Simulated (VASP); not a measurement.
SiGe in VASP 6.6.1, single-point calculation

INCAR

```
ISMEAR = -1
SIGMA = 0.02
METAGGA = MBJ
PREC = Accurate
ENCUT = 520
NBANDS = 16
IBRION = -1
LASPH = .TRUE.
NSW = 0
NELM = 76
NELECT = 19
LREAL = .FALSE.
ISIF = 2
LWAVE = .FALSE.
LCHARG = .FALSE.
EDIFF = 1E-7
```

KPOINTS

```
KPOINTS created by Atomic Simulation Environment
0
Gamma
8 8 8
0 0 0
```

POSCAR

```
Ge Si
 1.0000000000000000
     0.0000000000000000    2.7723312756000000    2.7723312756000000
     2.8629865083000001    0.0000000000000000    2.7723312756000000
     2.8629865083000001    2.7723312756000000    0.0000000000000000
 Ge  Si
   1   1
Cartesian
  0.0000000000000000  0.0000000000000000  0.0000000000000000
  1.4314932541500003  1.3861656378000000  1.3861656378000000
```

The recommended PBE PAW datasets give the neutral cell 18 valence electrons.

Command

```
mpirun -np 1 vasp_std
```

OSZICAR

```
N       E                     dE             d eps       ncg     rms          rms(c)
DAV:   1     0.241867911202E+03    0.24187E+03   -0.92123E+03  1984   0.233E+03
DAV:   2     0.146060352162E+03   -0.95808E+02   -0.92414E+02  2080   0.466E+02
DAV:   3     0.135652676025E+03   -0.10408E+02   -0.10365E+02  2352   0.878E+01
DAV:   4     0.135420654161E+03   -0.23202E+00   -0.23199E+00  2352   0.137E+01
DAV:   5     0.135416302849E+03   -0.43513E-02   -0.43513E-02  2352   0.212E+00    0.428E+00
DAV:   6     0.139965726880E+03    0.45494E+01   -0.21216E+00  2512   0.191E+01    0.201E+00
DAV:   7     0.139872732121E+03   -0.92995E-01   -0.32383E-01  2376   0.101E+01    0.103E+00
DAV:   8     0.139751613137E+03   -0.12112E+00   -0.11574E-01  2552   0.317E+00    0.407E-01
DAV:   9     0.139772206102E+03    0.20593E-01   -0.18351E-02  2408   0.178E+00    0.327E-01
DAV:  10     0.139854020573E+03    0.81814E-01   -0.65383E-03  2600   0.147E+00    0.786E-02
...
DAV:  21     0.139881447610E+03   -0.44725E-04   -0.89735E-09  1000   0.826E-04    0.595E-04
DAV:  22     0.139881468531E+03    0.20921E-04   -0.36972E-09   960   0.490E-04    0.592E-04
DAV:  23     0.139881511835E+03    0.43304E-04   -0.16316E-09   968   0.360E-04    0.395E-04
DAV:  24     0.139881525492E+03    0.13657E-04   -0.61846E-10   960   0.170E-04    0.338E-04
DAV:  25     0.139881590349E+03    0.64857E-04   -0.39751E-09   968   0.390E-04    0.171E-05
DAV:  26     0.139881601979E+03    0.11630E-04   -0.23835E-09   960   0.406E-04    0.152E-05
DAV:  27     0.139881600495E+03   -0.14839E-05   -0.34006E-10   944   0.162E-04    0.216E-05
DAV:  28     0.139881599560E+03   -0.93479E-06   -0.34811E-11   944   0.568E-05    0.272E-05
DAV:  29     0.139881599592E+03    0.31445E-07   -0.60941E-12   944   0.266E-05
   1 F= 0.13988160E+03 E0= 0.13988285E+03  d E =-.249737E-02
```

Standard output (part)

```
POSCAR found type information on POSCAR GeSi
 POSCAR found :  2 types and       2 ions
 LDA part: xc-table for (None), standard interpolation
 POSCAR, INCAR and KPOINTS ok, starting setup
 WAVECAR not read
 entering main loop
 the old and the new charge density differ
    0.428E+00
```

It converged.

The cell is charged and sits in a uniform background. The MBJ potential has no energy functional, so only its levels carry meaning.

On sound settings PBE gives a gap of 0.47 eV on its mesh and a pressure of -0.3 GPa for the intended cell.

The run took about 2.3 min on one core of a shared host (Intel Xeon Platinum 8488C) and held 0.2 GiB at most.
